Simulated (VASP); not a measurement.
OSZICAR of a VASP run on Ag (fcc):

OSZICAR:
```
       N       E                     dE             d eps       ncg     rms          rms(c)
DAV:   1     0.338094826167E+02    0.33809E+02   -0.49386E+03  8544   0.879E+02
DAV:   2    -0.269167362988E+01   -0.36501E+02   -0.34507E+02  7890   0.178E+02
DAV:   3    -0.295994355613E+01   -0.26827E+00   -0.26822E+00  8861   0.183E+01
DAV:   4    -0.296048258518E+01   -0.53903E-03   -0.53902E-03  8477   0.767E-01
DAV:   5    -0.296048620005E+01   -0.36149E-05   -0.36144E-05  8502   0.573E-02    0.520E+00
DAV:   6    -0.290098595792E+01    0.59500E-01   -0.23215E-02  7975   0.164E+00    0.484E+00
DAV:   7    -0.285581844570E+01    0.45168E-01   -0.17468E-02  7942   0.142E+00    0.454E+00
DAV:   8    -0.282146180350E+01    0.34357E-01   -0.13077E-02  7937   0.123E+00    0.428E+00
DAV:   9    -0.279525860076E+01    0.26203E-01   -0.98246E-03  7914   0.106E+00    0.405E+00
DAV:  10    -0.277521738541E+01    0.20041E-01   -0.73999E-03  7929   0.923E-01    0.385E+00
DAV:  11    -0.275984589809E+01    0.15371E-01   -0.55853E-03  7917   0.802E-01    0.366E+00
DAV:  12    -0.274802449382E+01    0.11821E-01   -0.42227E-03  7934   0.698E-01    0.350E+00
DAV:  13    -0.273890999534E+01    0.91145E-02   -0.31967E-03  7931   0.608E-01    0.335E+00
DAV:  14    -0.273186411821E+01    0.70459E-02   -0.24209E-03  7911   0.529E-01    0.320E+00
DAV:  15    -0.272640171233E+01    0.54624E-02   -0.18346E-03  7934   0.461E-01    0.307E+00
DAV:  16    -0.272215319429E+01    0.42485E-02   -0.13909E-03  7906   0.402E-01    0.294E+00
DAV:  17    -0.271883667047E+01    0.33165E-02   -0.10549E-03  7911   0.350E-01    0.282E+00
DAV:  18    -0.271623698641E+01    0.25997E-02   -0.80036E-04  7905   0.305E-01    0.270E+00
DAV:  19    -0.271418980981E+01    0.20472E-02   -0.60749E-04  7909   0.266E-01    0.259E+00
DAV:  20    -0.271256952744E+01    0.16203E-02   -0.46126E-04  7897   0.231E-01    0.248E+00
DAV:  21    -0.271128001438E+01    0.12895E-02   -0.35037E-04  7898   0.202E-01    0.237E+00
DAV:  22    -0.271024762356E+01    0.10324E-02   -0.26624E-04  7891   0.176E-01    0.227E+00
DAV:  23    -0.270941583450E+01    0.83179E-03   -0.20239E-04  7868   0.153E-01    0.217E+00
DAV:  24    -0.270874119616E+01    0.67464E-03   -0.15391E-04  7830   0.134E-01    0.208E+00
DAV:  25    -0.270819023060E+01    0.55097E-03   -0.11710E-04  7873   0.117E-01    0.198E+00
DAV:  26    -0.270773708199E+01    0.45315E-03   -0.89113E-05  7808   0.102E-01    0.190E+00
DAV:  27    -0.270736172020E+01    0.37536E-03   -0.67854E-05  7834   0.887E-02    0.181E+00
DAV:  28    -0.270704858881E+01    0.31313E-03   -0.51692E-05  7797   0.774E-02    0.173E+00
DAV:  29    -0.270678555127E+01    0.26304E-03   -0.39400E-05  7766   0.676E-02    0.165E+00
DAV:  30    -0.270656311076E+01    0.22244E-03   -0.30050E-05  7786   0.590E-02    0.157E+00
DAV:  31    -0.270637379386E+01    0.18932E-03   -0.22934E-05  7726   0.515E-02    0.150E+00
DAV:  32    -0.270621169681E+01    0.16210E-03   -0.17517E-05  7730   0.450E-02    0.143E+00
DAV:  33    -0.270607213027E+01    0.13957E-03   -0.13392E-05  7635   0.394E-02    0.136E+00
DAV:  34    -0.270595134376E+01    0.12079E-03   -0.10248E-05  7494   0.344E-02    0.130E+00
DAV:  35    -0.270584632432E+01    0.10502E-03   -0.78519E-06  7446   0.301E-02    0.124E+00
DAV:  36    -0.270575462619E+01    0.91698E-04   -0.60215E-06  6834   0.264E-02    0.118E+00
DAV:  37    -0.270567426520E+01    0.80361E-04   -0.46274E-06  5286   0.231E-02    0.112E+00
DAV:  38    -0.270560360406E+01    0.70661E-04   -0.35760E-06  4563   0.204E-02    0.107E+00
DAV:  39    -0.270554129640E+01    0.62308E-04   -0.27593E-06  4077   0.180E-02    0.102E+00
DAV:  40    -0.270548621849E+01    0.55078E-04   -0.21303E-06  3996   0.158E-02    0.968E-01
DAV:  41    -0.270543742471E+01    0.48794E-04   -0.16506E-06  3978   0.139E-02    0.921E-01
DAV:  42    -0.270539412136E+01    0.43303E-04   -0.12837E-06  3907   0.122E-02    0.876E-01
DAV:  43    -0.270535562866E+01    0.38493E-04   -0.10024E-06  3876   0.108E-02    0.834E-01
DAV:  44    -0.270532137034E+01    0.34258E-04   -0.78606E-07  3895   0.955E-03    0.793E-01
DAV:  45    -0.270529084616E+01    0.30524E-04   -0.61928E-07  3896   0.847E-03    0.754E-01
DAV:  46    -0.270526362733E+01    0.27219E-04   -0.49044E-07  3895   0.754E-03    0.717E-01
DAV:  47    -0.270523933902E+01    0.24288E-04   -0.39062E-07  3877   0.673E-03    0.682E-01
DAV:  48    -0.270521765343E+01    0.21686E-04   -0.31301E-07  3864   0.603E-03    0.648E-01
DAV:  49    -0.270519828287E+01    0.19371E-04   -0.25248E-07  3861   0.542E-03    0.616E-01
DAV:  50    -0.270518097771E+01    0.17305E-04   -0.20508E-07  3861   0.490E-03    0.586E-01
DAV:  51    -0.270516551368E+01    0.15464E-04   -0.16778E-07  3863   0.444E-03    0.557E-01
DAV:  52    -0.270515169511E+01    0.13819E-04   -0.13831E-07  3861   0.405E-03    0.530E-01
DAV:  53    -0.270513934435E+01    0.12351E-04   -0.11487E-07  3864   0.370E-03    0.503E-01
DAV:  54    -0.270512830934E+01    0.11035E-04   -0.96126E-08  3861   0.340E-03    0.478E-01
DAV:  55    -0.270511845060E+01    0.98587E-05   -0.81040E-08  3861   0.313E-03    0.455E-01
DAV:  56    -0.270510964369E+01    0.88069E-05   -0.68813E-08  3861   0.290E-03    0.432E-01
DAV:  57    -0.270510178095E+01    0.78627E-05   -0.58832E-08  3861   0.269E-03    0.411E-01
DAV:  58    -0.270509476146E+01    0.70195E-05   -0.50624E-08  3861   0.250E-03    0.390E-01
DAV:  59    -0.270508849932E+01    0.62621E-05   -0.43823E-08  3861   0.234E-03    0.371E-01
DAV:  60    -0.270508291336E+01    0.55860E-05   -0.38144E-08  3864   0.219E-03    0.352E-01
DAV:  61    -0.270507793433E+01    0.49790E-05   -0.33369E-08  3860   0.206E-03    0.335E-01
DAV:  62    -0.270507350068E+01    0.44336E-05   -0.29323E-08  3858   0.193E-03    0.318E-01
DAV:  63    -0.270506955192E+01    0.39488E-05   -0.25872E-08  3858   0.182E-03    0.302E-01
DAV:  64    -0.270506604090E+01    0.35110E-05   -0.22908E-08  3858   0.172E-03    0.287E-01
DAV:  65    -0.270506291928E+01    0.31216E-05   -0.20347E-08  3858   0.163E-03    0.273E-01
DAV:  66    -0.270506014682E+01    0.27725E-05   -0.18123E-08  3858   0.154E-03    0.259E-01
DAV:  67    -0.270505768827E+01    0.24585E-05   -0.16180E-08  3858   0.146E-03    0.246E-01
DAV:  68    -0.270505550805E+01    0.21802E-05   -0.14475E-08  3858   0.139E-03    0.234E-01
DAV:  69    -0.270505357954E+01    0.19285E-05   -0.12972E-08  3858   0.132E-03    0.222E-01
DAV:  70    -0.270505187351E+01    0.17060E-05   -0.11644E-08  3858   0.125E-03    0.211E-01
DAV:  71    -0.270505036789E+01    0.15056E-05   -0.10465E-08  3858   0.119E-03    0.201E-01
DAV:  72    -0.270504903972E+01    0.13282E-05   -0.94153E-09  3858   0.113E-03    0.191E-01
DAV:  73    -0.270504787214E+01    0.11676E-05   -0.84799E-09  3858   0.108E-03    0.181E-01
DAV:  74    -0.270504684527E+01    0.10269E-05   -0.76429E-09  3858   0.102E-03    0.172E-01
DAV:  75    -0.270504594686E+01    0.89841E-06   -0.68937E-09  3858   0.976E-04
   1 F= -.27050459E+01 E0= -.27049949E+01  d E =-.153072E-03
```

Task: Which electronic solver shows in the log?

Result: It is blocked Davidson (ALGO = Normal, or the opening steps of other solvers). The INCAR had ALGO = Normal.

Task: Can the final energy be trusted as converged?

Result: Self-consistency was reached. It stopped with EDIFF = 1E-6, NELM = 100 (PBE GGA, plane waves, VASP's PBE PAW potentials (set 64)).

The crystal is fcc Ag with its lattice strained to face-centred orthorhombic (Fmmm), one atom per primitive cell. The cell was not relaxed at this level. The run is one of a series of settings (AMIX = 0.05, BMIX = 0.0001, IMIX = 1 against the base run), some of them coarse on purpose.
